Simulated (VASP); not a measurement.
Here is a VASP 6.6.1 calculation.

File INCAR:

```
AGGAC    = 0.0          
ALGO     = Normal         # electronic algorithm
EDIFF    = 1E-6           # SCF threshold, eV
ENCUT    = 520            # plane-wave cutoff, eV
GGA      = ML             # functional
ISIF     = 2              # what is computed and relaxed
ISMEAR   = -1             # smearing method
LASPH    = True           # aspherical terms in the spheres
LCHARG   = True           # write CHGCAR
LELF     = True           # ELF
LREAL    = False          # projectors in reciprocal space
LUSE_VDW = True         
LVACPOTAV= True         
LVHAR    = True         
LWAVE    = False          # write WAVECAR
NBANDS   = 40             # bands
NELM     = 60             # most SCF steps
PREC     = Accurate       # precision mode
SIGMA    = 0.05           # smearing width, eV
ZAB_VDW  = -1.8867
```

The input KPOINTS:

```
k-points
0
Gamma
  12 12 1
```

POSCAR

```
Cu5C2
1.0
    2.5560000000      0.0000000000      0.0000000000
   -1.2780000000      2.2135609321      0.0000000000
    0.0000000000      0.0000000000     23.5480000000
Cu C
5 2
Direct
    0.0000000000      0.0000000000      0.2760319348
    0.3333333333      0.6666666667      0.3646594191
    0.6666666667      0.3333333333      0.4532869033
    0.0000000000      0.0000000000      0.5419143876
    0.3333333333      0.6666666667      0.6305418719
    0.3333333333      0.6666666667      0.7239680652
    0.6666666667      0.3333333333      0.7239680652
```

Potentials or basis: VASP PAW PBE potentials, release 64 (Cu, C).

Launch:

```console
$ cat potpaw_PBE.64/Cu/POTCAR potpaw_PBE.64/C/POTCAR > POTCAR
$ mpirun -np 1 vasp_std > vasp.out
```

(1) What does it give for the band gap on the k mesh?

(2) What does it give for the largest force?

## Answers

(1) none (metal or under the smearing width).

(2) 0.820 eV/Å.

Caveat: the PAW data sets were made with another functional, which shifts forces and pressure a little.

Timing: the vdW-DF2 single point behind this (7 atoms in its input) took 5.2 min on one MPI rank of Intel Xeon 6975P-C (Granite Rapids). The host was shared with other jobs.
